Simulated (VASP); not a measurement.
# Li3ZrN2 (I4/mmm) in VASP: notebook

The runs below take Li3ZrN2 through relaxation of cell and atoms, with PBE.

Program: VASP 6.6.1. These are calculated values, not measurements. Logs are shortened: lines on timing, memory, paths and dates and some standing lists are left out, and cuts for length are marked.

## (1) The crystal as given

It takes space group I4/mmm (No. 139, tetragonal). Conventional cell: a = 4.922 Å, b = 4.922 Å, c = 6.211 Å, α = 90.00°, β = 90.00°, γ = 90.00°. Li (site symmetry mmm) is surrounded by 2 N at 1.55 Å. Li (site symmetry 4/mmm) has 4 Li at 2.46 Å as nearest neighbours. Zr (site symmetry 4/mmm) has 4 Li at 2.46 Å as nearest neighbours. N (site symmetry -4m2) has 2 Li at 1.55 Å as nearest neighbours.

The cell was built by a generator and needn't be a form met in nature.

## (2) Relaxation of cell and atoms, PBE

Input file INCAR:

```
PREC     = Normal         # precision mode
ENCUT    = 520            # plane-wave cutoff, eV
EDIFF    = 1E-4           # SCF threshold, eV
ISMEAR   = 0              # smearing method
SIGMA    = 0.15           # smearing width, eV
LREAL    = F              # projectors in reciprocal space
LASPH    = T              # aspherical terms in the spheres
NELM     = 60             # most SCF steps
ALGO     = Fast           # electronic algorithm
ISIF     = 3              # what is computed and relaxed
LWAVE    = F              # write WAVECAR
LCHARG   = F              # write CHGCAR
GGA      = PE             # functional
IBRION   = 2              # ionic algorithm
NSW      = 24             # ionic steps
EDIFFG   = -0.08          # ionic threshold
```

Input file KPOINTS:

```
Automatic mesh
0
Gamma
  4 4 4
```

Input file POSCAR:

```
Li3ZrN2
1.0
   -2.4608878600      2.4608878600      3.1052587900
    2.4608878600     -2.4608878600      3.1052587900
    2.4608878600      2.4608878600     -3.1052587900
Li Zr N
3 1 2
Direct
    0.5000000000      0.0000000000      0.5000000000
    0.0000000000      0.5000000000      0.5000000000
    0.5000000000      0.5000000000      0.0000000000
    0.0000000000      0.0000000000      0.0000000000
    0.7500000000      0.2500000000      0.5000000000
    0.2500000000      0.7500000000      0.5000000000
```

Potentials or basis: VASP PAW PBE potentials, release 64 (Li_sv, Zr_sv, N).

Launch:

```
> cat potpaw_PBE.64/Li_sv/POTCAR potpaw_PBE.64/Zr_sv/POTCAR potpaw_PBE.64/N/POTCAR > POTCAR
> mpirun -np 1 vasp_std > vasp.out
```

OUTCAR:

```text
PREC = Normal
   ENCUT = 520
   EDIFF = 1E-4
   ISMEAR = 0
   LREAL = F
   LASPH = T
   NELM = 60
   ISIF = 3
   GGA = PE
   IBRION = 2
   NSW = 24
   EDIFFG = -0.08

 ion  position               nearest neighbor table
   1  0.500  0.000  0.500-   5 1.55   6 1.55   3 2.46   4 2.46   3 2.46   4 2.46
   2  0.000  0.500  0.500-   5 1.55   6 1.55   3 2.46   4 2.46   4 2.46   3 2.46
   3  0.500  0.500  0.000-   1 2.46   2 2.46   1 2.46   2 2.46   4 3.11   4 3.11
   4  0.000  0.000  0.000-   1 2.46   2 2.46   2 2.46   1 2.46   3 3.11   3 3.11
   5  0.750  0.250  0.500-   1 1.55   2 1.55
   6  0.250  0.750  0.500-   1 1.55   2 1.55

  LATTYP: Found a body centered tetragonal cell.
 ALAT       =     4.9217757200
 C/A-ratio  =     1.2618448977

  Lattice vectors:

 A1 = (  -2.4608878600,   2.4608878600,   3.1052587900)
 A2 = (   2.4608878600,  -2.4608878600,   3.1052587900)
 A3 = (   2.4608878600,   2.4608878600,  -3.1052587900)

Analysis of symmetry for initial positions (statically):
=====================================================================
 Subroutine PRICEL returns:
 Original cell was already a primitive cell.

 Routine SETGRP: Setting up the symmetry group for a
 body centered tetragonal supercell.

 Subroutine GETGRP returns: Found 16 space group operations
 (whereof 16 operations were pure point group operations)
 out of a pool of 16 trial point group operations.

The static configuration has the point symmetry D_4h.

Analysis of symmetry for dynamics (positions and initial velocities):
=====================================================================
 Subroutine PRICEL returns:
 Original cell was already a primitive cell.

 Routine SETGRP: Setting up the symmetry group for a
 body centered tetragonal supercell.

 Subroutine GETGRP returns: Found 16 space group operations
 (whereof 16 operations were pure point group operations)
 out of a pool of 16 trial point group operations.

The dynamic configuration has the point symmetry D_4h.

 Subroutine INISYM returns: Found 16 space group operations
 (whereof 16 operations are pure point group operations),
 and found     1 'primitive' translations

----------------------------------------------------------------------------------------

                                     Primitive cell

  volume of cell :      75.2214

  direct lattice vectors                    reciprocal lattice vectors
    -2.460887860  2.460887860  3.105258790     0.000000000  0.203178702  0.161017176
     2.460887860 -2.460887860  3.105258790     0.203178702  0.000000000  0.161017176
     2.460887860  2.460887860 -3.105258790     0.203178702  0.203178702  0.000000000

  length of vectors
     4.664179485  4.664179485  4.664179485     0.259245281  0.259245281  0.287338075

  position of ions in fractional coordinates (direct lattice)
     0.500000000  0.000000000  0.500000000
     0.000000000  0.500000000  0.500000000
     0.500000000  0.500000000  0.000000000
     0.000000000  0.000000000  0.000000000
     0.750000000  0.250000000  0.500000000
     0.250000000  0.750000000  0.500000000

  ion indices of the primitive-cell ions
   primitive index   ion index
                 1           1
                 2           2
                 3           3
                 4           4
                 5           5
                 6           6

----------------------------------------------------------------------------------------

 KPOINTS: Automatic mesh

Automatic generation of k-mesh.
 Grid dimensions read from file:
 generate k-points for:    4    4    4

 Generating k-lattice:

  Cartesian coordinates                     Fractional coordinates (reciprocal lattice)
     0.000000000  0.050794675  0.040254294     0.250000000  0.000000000 -0.000000000
     0.050794675  0.000000000  0.040254294     0.000000000  0.250000000 -0.000000000
     0.050794675  0.050794675  0.000000000     0.000000000  0.000000000  0.250000000

  Length of vectors
     0.064811320  0.064811320  0.071834519

  Shift w.r.t. Gamma in fractional coordinates (k-lattice)
     0.000000000  0.000000000  0.000000000

 Subroutine IBZKPT returns following result:
 ===========================================

 Found     13 irreducible k-points:

 Following reciprocal coordinates:
            Coordinates               Weight
  0.000000  0.000000  0.000000      1.000000
  0.250000 -0.000000  0.000000      8.000000
  0.500000 -0.000000  0.000000      4.000000
  0.250000  0.250000  0.000000      8.000000
  0.500000  0.250000  0.000000     16.000000
 -0.250000  0.250000  0.000000      4.000000
  0.500000  0.500000  0.000000      2.000000
  0.250000  0.250000  0.250000      2.000000
 -0.250000  0.250000  0.250000      4.000000
  0.500000  0.500000  0.250000      4.000000
 -0.250000  0.500000  0.250000      8.000000
 -0.250000 -0.250000  0.250000      2.000000
  0.500000  0.500000  0.500000      1.000000
   k-points           NKPTS =     13   k-points in BZ     NKDIM =     13   number of bands    NBANDS=     19
   number of dos      NEDOS =    301   number of ions     NIONS =      6
   total plane-waves  NPLWV =  21952
   dimension x,y,z NGX =    28 NGY =   28 NGZ =   28
   dimension x,y,z NGXF=    56 NGYF=   56 NGZF=   56
   ions per type =               3   1   2
   NGX,Y,Z   is equivalent  to a cutoff of   9.98,  9.98,  9.98 a.u.
   NGXF,Y,Z  is equivalent  to a cutoff of  19.96, 19.96, 19.96 a.u.
 SYSTEM =  unknown system
   PREC   = normal    normal or accurate (medium, high low for compatibility)
   ISTART =      0    job   : 0-new  1-cont  2-samecut
   ICHARG =      2    charge: 1-file 2-atom 10-const
   ISPIN  =      1    spin polarized calculation?
   LNONCOLLINEAR =      F non collinear calculations
   LSORBIT =      F    spin-orbit coupling
   LASPH  =      T    aspherical Exc in radial PAW
   ENCUT  =  520.0 eV  38.22 Ry    6.18 a.u.   8.67  8.67  8.67*2*pi/ulx,y,z
   NELM   =     60;   NELMIN=  2; NELMDL= -5     # of ELM steps
   EDIFF  = 0.1E-03   stopping-criterion for ELM
   LREAL  =      F    real-space projection
   EDIFFG = -.8E-01   stopping-criterion for IOM
   NSW    =     24    number of steps for IOM
   IBRION =      2    ionic relax: 0-MD 1-quasi-New 2-CG
   NFREE  =      1    steps in history (QN), initial steepest desc. (CG)
   ISIF   =      3    stress and relaxation
   ISYM   =      2    0-nonsym 1-usesym 2-fastsym
   POTIM  = 0.5000    time-step for ionic-motion
   TEBEG  =    0.0;   TEEND  =   0.0 temperature during run
   PSTRESS=    0.0 pullay stress
   NELECT =      31.0000    total number of electrons
   NUPDOWN=      -1.0000    fix difference up-down
   EMIN   =  10.00;   EMAX   =-10.00  energy-range for DOS
   EFERMI =   0.00;   METHOD = LEGACY
   ISMEAR =     0;   SIGMA  =   0.15  broadening in eV -4-tet -1-fermi 0-gaus
   EFERMI_NEDOS =   21; number of points for ismear=-14 and -15
   IALGO  =     68    algorithm
   IMIX   =      4    mixing-type and parameters
     AMIX     =   0.40;   BMIX     =  1.00
     AMIX_MAG =   1.60;   BMIX_MAG =  1.00
  volume/ion in A,a.u.               =      12.54        84.60
  Fermi-wavevector in a.u.,A,eV,Ry     =   1.218283  2.302221 20.193956  1.484214
  Thomas-Fermi vector in A             =   2.353575
   LORBIT       =      0    0 simple, 1 ext, 2 COOP (PROOUT), +10 PAW based schemes
   GGA     = PE    functional components
   LHFCALC =     F    Hartree Fock is set to
   AEXX    =    0.0000 exact exchange contribution
   IVDW    =     0    specifies the selected vdW correction
   LEPSILON=     F    determine dielectric tensor
   LRPA    =     F    only Hartree local field effects (RPA)
 conjugate gradient relaxation of ions
 non-spin polarized calculation
 RMM-DIIS sequential band-by-band and
 Gauss-broadening in eV      SIGMA  =   0.15
  energy-cutoff  :      520.00
  volume of cell :       75.22
 maximum number of plane-waves:      2032
   NGX = 17   NGY = 17   NGZ = 17

--------------------------------------- Ionic step        1  -------------------------------------------

 number of electron      31.0000087 magnetization

 Free energy of the ion-electron system (eV)
  ---------------------------------------------------
  ext. energy  EPLUGINS =         0.00000000
  ---------------------------------------------------
  free energy    TOTEN  =       -25.49716076 eV

  energy without entropy =      -25.46351453  energy(sigma->0) =      -25.48033765

------------------------ aborting loop EDIFF was not reached (unconverged)  ----------------------------

  FORCE on cell =-STRESS in cart. coord.  units (eV):
  Direction    XX          YY          ZZ          XY          YZ          ZX
  --------------------------------------------------------------------------------------
  -------------------------------------------------------------------------------------
  Total       -3.3691915     -3.3691915     16.8592521      0.0000000     -0.0000000      0.0000000
  in kB      -71.7620498    -71.7620498    359.0934214      0.0000000     -0.0000000      0.0000000
  external PRESSURE =      71.8564406 kB  Pullay stress =       0.0000000 kB

 VOLUME and BASIS-vectors are now :
 -----------------------------------------------------------------------------
  energy-cutoff  :      520.00
  volume of cell :       75.22
      direct lattice vectors                 reciprocal lattice vectors
    -2.460887860  2.460887860  3.105258790     0.000000000  0.203178702  0.161017176
     2.460887860 -2.460887860  3.105258790     0.203178702  0.000000000  0.161017176
     2.460887860  2.460887860 -3.105258790     0.203178702  0.203178702  0.000000000
[... 201 lines left out ...]
 POSITION                                       TOTAL-FORCE (eV/Angst)
 -----------------------------------------------------------------------------------
      0.00000      2.40838      0.00000         0.000000      0.000000     -0.000000
      2.40838      0.00000      0.00000         0.000000      0.000000     -0.000000
      0.00000      0.00000      3.32030         0.000000      0.000000     -0.000000
      0.00000      0.00000     -0.00000         0.000000      0.000000     -0.000000
      0.00000      2.40838      1.66015        -0.000000      0.000000      0.000000
      2.40838      0.00000      1.66015        -0.000000     -0.000000     -0.000000
 -----------------------------------------------------------------------------------
    total drift:                                0.000000      0.000000      0.000000

  FREE ENERGIE OF THE ION-ELECTRON SYSTEM (eV)
  ---------------------------------------------------
  free  energy   TOTEN  =       -26.2684339700 eV

  energy  without entropy=      -26.2359931472  energy(sigma->0) =      -26.25221356

--------------------------------------- Ionic step        7  -------------------------------------------

 number of electron      31.0000046 magnetization

 Free energy of the ion-electron system (eV)
  ---------------------------------------------------
  ext. energy  EPLUGINS =         0.00000000
  ---------------------------------------------------
  free energy    TOTEN  =       -26.27095614 eV

  energy without entropy =      -26.23912003  energy(sigma->0) =      -26.25503808

 E-fermi :   4.6405     XC(G=0):  -9.7211

 val. band max:        4.5801403937   @ k =   0.0000   0.0000   0.0000
 cond. band min:       4.6965387541   @ k =   0.5000  -0.0000   0.0000
 fundamental gap:      0.1163983604
 Fermi energy:         4.6405278120

 k-point     1 :       0.0000    0.0000    0.0000
  band No.  band energies     occupation
      1     -45.7953      2.00000
      2     -42.5925      2.00000
      3     -39.7292      2.00000
      4     -39.7274      2.00000
      5     -23.8022      2.00000
      6     -23.8022      2.00000
[... 11 lines left out ...]
     18       5.2497      0.00000
     19       6.9661      0.00000
[... 284 lines left out ...]
 POSITION                                       TOTAL-FORCE (eV/Angst)
 -----------------------------------------------------------------------------------
      0.00000      2.39133      0.00000        -0.000000      0.000000      0.000000
      2.39133      0.00000      0.00000        -0.000000      0.000000      0.000000
      0.00000      0.00000      3.31380        -0.000000      0.000000      0.000000
      0.00000      0.00000     -0.00000        -0.000000      0.000000      0.000000
      0.00000      2.39133      1.65690         0.000000      0.000000     -0.000000
      2.39133      0.00000      1.65690        -0.000000     -0.000000      0.000000
 -----------------------------------------------------------------------------------
    total drift:                                0.000000      0.000000      0.000000

  FREE ENERGIE OF THE ION-ELECTRON SYSTEM (eV)
  ---------------------------------------------------
  free  energy   TOTEN  =       -26.2709561397 eV

  energy  without entropy=      -26.2391200295  energy(sigma->0) =      -26.25503808

 reached required accuracy - stopping structural energy minimisation
```

It took 4.1 min on 1 thread of Intel Xeon Platinum 8259CL at 2.50GHz (Skylake/Cascade Lake), shared host; peak memory 0.17 GiB.

These settings aren't checked as converged: the numbers below hold their error.

What came out:

- Free energy: -26.2710 eV
- Relaxed volume: 12.63 Å³/atom
- Relaxed cell: a = 4.735 Å, b = 4.735 Å, c = 4.735 Å, α = 119.33°, β = 119.33°, γ = 91.16°
- Space group after relaxing (to 0.05 Å): I4/mmm (No. 139)
- Energy gained by relaxing: 129.0 meV/atom
- Ionic steps: 7
- Band gap on the k mesh: none (metal or under the smearing width)

Caveat: the k mesh is coarse (spacing up to 0.45 Å⁻¹), so the values aren't converged; the cutoff is under 1.25 times the usual one of these potentials, so pressure, stress and relaxed cells hold a basis-set (Pulay) error; the relaxation stopped at a loose force limit of 0.08 eV/Å, so its end isn't a converged minimum.

## (3) Relaxation of cell and atoms, PBE

This run uses another cell than the first one, of 13.28 Å³/atom, 1.059 times its volume.

INCAR is that of step 2.

KPOINTS is that of step 2.

Input file POSCAR:

```
Li3ZrN2
1.0
    4.8236832900      0.0000000000      0.0000000000
   -2.4118416500      4.1774322700      0.0000000000
    0.0000000000      0.0000000000      3.9530714800
Li Zr N
3 1 2
Direct
    0.0000000000      0.5000000000      0.0000000000
    0.5000000000      0.0000000000      0.0000000000
    0.5000000000      0.5000000000      0.0000000000
    0.0000000000      0.0000000000      0.5000000000
    0.3333333300      0.6666666700      0.6978568400
    0.6666666700      0.3333333300      0.3021431600
```

Potentials or basis: VASP PAW PBE potentials, release 64 (Li_sv, Zr_sv, N).

Launch:

```
> cat potpaw_PBE.64/Li_sv/POTCAR potpaw_PBE.64/Zr_sv/POTCAR potpaw_PBE.64/N/POTCAR > POTCAR
> mpirun -np 1 vasp_std > vasp.out
```

Wall time 4.2 min (1 thread of Intel Xeon Platinum 8259CL at 2.50GHz (Skylake/Cascade Lake), shared host); peak memory 0.16 GiB.

These settings aren't checked as converged: the numbers below hold their error.

Results:

| Property | Result |
| --- | --- |
| Free energy | -30.9968 eV |
| Relaxed volume | 10.44 Å³/atom |
| Relaxed cell | a = 4.266 Å, b = 4.266 Å, c = 3.975 Å, α = 90.00°, β = 90.00°, γ = 120.00° |
| Space group after relaxing (to 0.05 Å) | P-3m1 (No. 164) |
| Energy gained by relaxing | 264.1 meV/atom |
| Ionic steps | 8 |
| Largest force after relaxing | 0.009 eV/Å |
| Band gap on the k mesh | none (metal or under the smearing width) |

Caveat: the k mesh is coarse (spacing up to 0.40 Å⁻¹), so the values aren't converged; the cutoff is under 1.25 times the usual one of these potentials, so pressure, stress and relaxed cells hold a basis-set (Pulay) error; the volume moved by over 15 % at a fixed basis, so the end points are rough; the relaxation stopped at a loose force limit of 0.08 eV/Å, so its end isn't a converged minimum.
